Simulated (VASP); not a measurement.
OSZICAR of a VASP run on Ta:

File OSZICAR:
```
       N       E                     dE             d eps       ncg     rms          rms(c)
DAV:   1    -0.114680130641E+03   -0.11468E+03   -0.75590E-03  2872   0.433E-01    0.226E-01
DAV:   2    -0.114856138918E+03   -0.17601E+00   -0.56381E-01  2888   0.365E+00    0.166E+00
DAV:   3    -0.114675814619E+03    0.18032E+00   -0.41068E-01  2864   0.339E+00    0.652E-02
DAV:   4    -0.114676791260E+03   -0.97664E-03   -0.10293E-02  2430   0.273E-01    0.149E-02
DAV:   5    -0.114676840789E+03   -0.49528E-04   -0.51289E-04  2640   0.709E-02    0.170E-02
DAV:   6    -0.114676841223E+03   -0.43425E-06   -0.33109E-05  2184   0.247E-02    0.123E-02
DAV:   7    -0.114676839628E+03    0.15949E-05   -0.58762E-06  2080   0.138E-02    0.935E-03
DAV:   8    -0.114676839048E+03    0.58035E-06   -0.13029E-06  1466   0.683E-03
   1 F= -.11467684E+03 E0= -.11467760E+03  d E =0.228739E-02
```

Question: Which electronic solver shows in the log?

Answer: It is blocked Davidson (ALGO = Normal, or the opening steps of other solvers). The INCAR had ALGO = Normal.

Question: Can the final energy be trusted as converged?

Answer: The calculation finished and met its thresholds. It stopped with EDIFF = 1E-6, NELM = 100 (PBE GGA, plane waves, VASP's PBE PAW potentials (set 64)).

The cell is a thin slab with vacuum, built from Ta (bcc): (100) face.
